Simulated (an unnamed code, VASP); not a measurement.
# Cross-check of P (blue phosphorene monolayer) between VASP and the unnamed code, part 2 of 2

One calculation is typed for both programs; each brings its own data sets. How far apart do they land? Of the first pair: The structure shown is the start of the unnamed-code relaxation below; VASP solves that cell, so the two are compared at the walk's first step.

VASP 6.6.1 and the unnamed code.

So far: The starting structure; the unnamed code: relaxation, PBE with D4; VASP: single point, PBE with D4, start cell, pair 1.

### Step 3. VASP: single point, PBE with D4, start cell, pair 1 (continued)

Level of this step: PBE with D4; plane waves and PAW (P) (VASP).

Numbers of over 12 decimals in the logs are rounded to 6 here.

OUTCAR, selected parts (step 3):

```text
ion  position               nearest neighbor table
   1  0.667  0.333  0.342-   2 2.26   2 2.26   2 2.26
   2  0.333  0.667  0.390-   1 2.26   1 2.26   1 2.26

  LATTYP: Found a hexagonal cell.
 ALAT       =     3.2800000000
 C/A-ratio  =     8.0121951220

 Subroutine GETGRP returns: Found 12 space group operations
 (whereof  6 operations were pure point group operations)

The static configuration has the point symmetry C_3v.
 The point group associated with its full space group is D_3d.

 Found     19 irreducible k-points:

   k-points           NKPTS =     19   k-points in BZ     NKDIM =     19   number of bands    NBANDS=     11

   dimension x,y,z NGX =    24 NGY =   24 NGZ =  180
   dimension x,y,z NGXF=    48 NGYF=   48 NGZF=  360

   ENCUT  =  400.0 eV  29.40 Ry    5.42 a.u.   5.35  5.35 42.86*2*pi/ulx,y,z

   NELECT =      10.0000    total number of electrons

 k-points in reciprocal lattice and weights: Automatic mesh
   0.00000000  0.00000000  0.00000000       0.007
   0.08333333  0.00000000  0.00000000       0.042
   0.16666667  0.00000000  0.00000000       0.042
   0.25000000  0.00000000  0.00000000       0.042
   0.33333333  0.00000000  0.00000000       0.042
   0.41666667  0.00000000  0.00000000       0.042
   0.50000000  0.00000000  0.00000000       0.021
   0.08333333  0.08333333  0.00000000       0.042
   0.16666667  0.08333333  0.00000000       0.083
[...]
0.33333333  0.25000000  0.00000000       0.083
   0.33333333  0.33333333  0.00000000       0.014

 dipolmoment           0.000000      0.000000      0.000006 electrons x Angstroem

 average (electrostatic) potential at core
       1 -92.4549       2 -92.4549

 E-fermi :  -3.4013

 k-point     1 :       0.0000    0.0000    0.0000
  band No.  band energies     occupation
      1     -18.4763      2.00000
      2     -10.7962      2.00000
      3      -4.7932      2.00000
      4      -4.5008      2.00000
      5      -4.5008      2.00000
      6      -0.5753      0.00000
      7      -0.4719      0.00000
      8      -0.4719      0.00000
      9       0.9698      0.00000
     10       1.5070      0.00000
    ...

 k-point     2 :       0.0833    0.0000    0.0000
  band No.  band energies     occupation
      1     -18.3646      2.00000
      2     -10.7219      2.00000
      3      -5.3810      2.00000
      4      -4.7487      2.00000
      5      -4.7284      2.00000
      6      -0.7863      0.00000
      7      -0.1557      0.00000
      8       0.2755      0.00000
      9       1.1149      0.00000
     10       1.6218      0.00000
    ...

 k-point     3 :       0.1667    0.0000    0.0000
  band No.  band energies     occupation
      1     -18.0315      2.00000
      2     -10.5444      2.00000
      3      -6.9641      2.00000
      4      -5.2842      2.00000
      5      -4.5647      2.00000
      6      -1.4552      0.00000
      7       0.4811      0.00000
      8       1.2395      0.00000
      9       1.5209      0.00000
     10       2.0412      0.00000
    ...

  DFT-D4 for vdW energy calculation

  Edisp (eV):   -0.48073

  Total      -0.54444    -0.54444    -0.12875     0.00000    -0.00000     0.00000
  in kB      -3.56252    -3.56252    -0.84246     0.00000    -0.00000     0.00000
  external pressure =       -2.66 kB  Pullay stress =        0.00 kB

  energy-cutoff  :      400.00
  volume of cell :      244.85
      direct lattice vectors                 reciprocal lattice vectors
     3.280000000  0.000000000  0.000000000     0.304878049  0.176021444  0.000000000
    -1.640000000  2.840563000  0.000000000     0.000000000  0.352042887  0.000000000
     0.000000000  0.000000000 26.280000000     0.000000000  0.000000000  0.038051750

 POSITION                                       TOTAL-FORCE (eV/Angst)
 -----------------------------------------------------------------------------------
      1.64000      0.94685      9.00000         0.000000      0.000000      0.109723
      0.00000      1.89371     10.24000        -0.000000      0.000000     -0.109723
 -----------------------------------------------------------------------------------
    total drift:                               -0.000000     -0.000005      0.000047

  FREE ENERGIE OF THE ION-ELECTRON SYSTEM (eV)
  ---------------------------------------------------
  free  energy   TOTEN  =       -11.2136856022 eV

  energy  without entropy=      -11.2136856012  energy(sigma->0) =      -11.21368560

 vacuum level on the upper side and lower side of the slab         1.770         1.770

 total charge
# of ion       s       p       d       tot
------------------------------------------
    1        1.096   1.354   0.000   2.450
    2        1.096   1.354   0.000   2.450
--------------------------------------------------
tot          2.192   2.708   0.000   4.900

[... 3 further parts left out ...]
```

### Step 4. Comparison

Known differences besides the potentials themselves: the unnamed code cuts the interaction across the vacuum, VASP repeats the sheet with a dipole correction (LDIPOL); the cutoff is 420 eV in the unnamed code and 400 eV in VASP. Total energies have different zeros and are not compared.

Forces (eV/Å; atoms numbered as in POSCAR):

| atom | unnamed code x, y, z | VASP x, y, z |
| --- | --- | --- |
| P1 | 0.000, 0.000, 0.015 | 0.000, 0.000, 0.110 |
| P2 | 0.000, 0.000, -0.015 | 0.000, 0.000, -0.110 |

The forces differ by 54 meV/Å r.m.s., where the r.m.s. force is 0.009 eV/Å in the unnamed code and 0.063 eV/Å in VASP: the atoms lie near their places of rest in the unnamed code, so a percentage would say little (all taken over all components). Where the cell holds vacuum, a pressure given here is an average over it and none of the material.

### Step 5. The unnamed code: relaxation, PBE with D4

This run makes the geometry at which the two programs are then compared.

The structure compared here is the end of the unnamed-code relaxation.

This is the run of step 2 again, met here at its other cell.

### Step 6. VASP: single point, PBE with D4, relaxed cell, pair 2

The same cell, functional, mesh and smearing now go to VASP, with its own data sets.

File INCAR:

```
SYSTEM = P
PREC = Accurate
ENCUT = 400
EDIFF = 1E-06
NELM = 120
ISMEAR = -1
SIGMA = 0.05
LREAL = .FALSE.
ALGO = Normal
GGA = PE
IVDW = 13
NBANDS = 11
LORBIT = 11
LWAVE = .FALSE.
LCHARG = .FALSE.
ISIF = 2
LDIPOL = .TRUE.
IDIPOL = 3
DIPOL = 0.5 0.5 0.366
LVHAR = .TRUE.
LASPH = .TRUE.
GGA_COMPAT = .FALSE.
EFERMI = MIDGAP
NELMDL = -8
```

File POSCAR:

```
P
1.0
    3.2501038918      0.0000000000      0.0000000000
   -1.6250519459      2.8146725352      0.0000000000
    0.0000000000      0.0000000000     26.2799999981
P
2
Direct
    0.6666666667      0.3333333333      0.3423560948
    0.3333333333      0.6666666667      0.3897595826
```

File KPOINTS:

```
Automatic mesh
0
Gamma
12 12 1
0 0 0
```

PAW data sets: P (PBE family, release 64).

Command:

```sh
> mpirun -np 1 vasp_std
```

The program printed:

```text
[... set-up lines as in an earlier step ...]
 entering main loop
       N       E                     dE             d eps       ncg     rms          rms(c)
DAV:   1     0.615364120365E+02    0.61536E+02   -0.26789E+03   418   0.490E+02
DAV:   2    -0.530569298565E+01   -0.66842E+02   -0.59013E+02   656   0.969E+01
DAV:   3    -0.107722946329E+02   -0.54666E+01   -0.54572E+01   608   0.384E+01
DAV:   4    -0.108314782646E+02   -0.59184E-01   -0.59146E-01   661   0.481E+00
[...]
DAV:  20    -0.107292651396E+02   -0.59136E-05   -0.11592E-07   539   0.134E-03    0.545E-03
DAV:  21    -0.107292688697E+02   -0.37301E-05   -0.15049E-07   549   0.152E-03    0.141E-03
DAV:  22    -0.107292698530E+02   -0.98329E-06   -0.11316E-08   481   0.528E-04
   1 F= -.11218817E+02 E0= -.11218817E+02  d E =-.625247E-09
```

From OUTCAR (step 6):

```text
  Edisp (eV):   -0.48955

  Total      -0.08090    -0.08090    -0.11837     0.00000     0.00000    -0.00000
  in kB      -0.53915    -0.53915    -0.78889     0.00000     0.00000    -0.00000
  external pressure =       -0.62 kB  Pullay stress =        0.00 kB

 POSITION                                       TOTAL-FORCE (eV/Angst)
 -----------------------------------------------------------------------------------
      1.62505      0.93822      8.99712         0.000000     -0.000000      0.101103
     -0.00000      1.87645     10.24288        -0.000000      0.000000     -0.101103
 -----------------------------------------------------------------------------------
    total drift:                                0.000000      0.000000      0.000048

  FREE ENERGIE OF THE ION-ELECTRON SYSTEM (eV)
  ---------------------------------------------------
  free  energy   TOTEN  =       -11.2188165471 eV

  energy  without entropy=      -11.2188165465  energy(sigma->0) =      -11.21881655

[... 1 part as in an earlier step ...]

[... 2 further parts left out ...]
[key lines of the parts left out:]
E-fermi :  -3.3587
```

### Step 7. Comparison

Both answers:

```
              quantity  unnamed  VASP  difference
gap on the k mesh (eV)   1.984  1.987      -0.003
```

Forces (eV/Å; atoms numbered as in POSCAR):

```
atom       unnamed x, y, z          VASP x, y, z
  P1   0.000, 0.000, 0.003   0.000, 0.000, 0.101
  P2  0.000, 0.000, -0.003  0.000, 0.000, -0.101
```

The forces differ by 57 meV/Å r.m.s., where the r.m.s. force is 0.002 eV/Å in the unnamed code and 0.058 eV/Å in VASP: the atoms lie near their places of rest in the unnamed code, so a percentage would say little (all taken over all components). A gap on the mesh is an upper bound, since the band edges may lie between its points. Where the cell holds vacuum, a pressure given here is an average over it and none of the material.

### Step 8. Outcome

```yaml
r_m_s_force_difference_single_point_pbe_with_d4_start_cell_pair_1: 54 meV/Å
r_m_s_force_difference_single_point_pbe_with_d4_relaxed_cell_pair_2: 57 meV/Å
```

The r.m.s. force difference is 57 meV/Å (single point, PBE with D4, relaxed cell, pair 2), beyond the 12 meV/Å picked in this series as the mark of a large difference. What causes the difference of the single point, PBE with D4, start cell, pair 1 pair stays open here. What causes the difference of the single point, PBE with D4, relaxed cell, pair 2 pair stays open here. How closely two codes agree says nothing of how well the functional describes the real material.

[Lines on the potential files, build, host, timing and source positions are cut from VASP's logs without a mark.]

[Logs are printed without paths, hosts, clocks, repeated set-up lines and the standing remarks that a program may print on its own settings, such as how far it seeks lower states.]

[Hosts, paths, dates, database ids (printed as entryN), source tags and the programs' standing remarks are cut or masked in the printed files.]

[VASP runs that did not converge can be left out without a line of their own.]
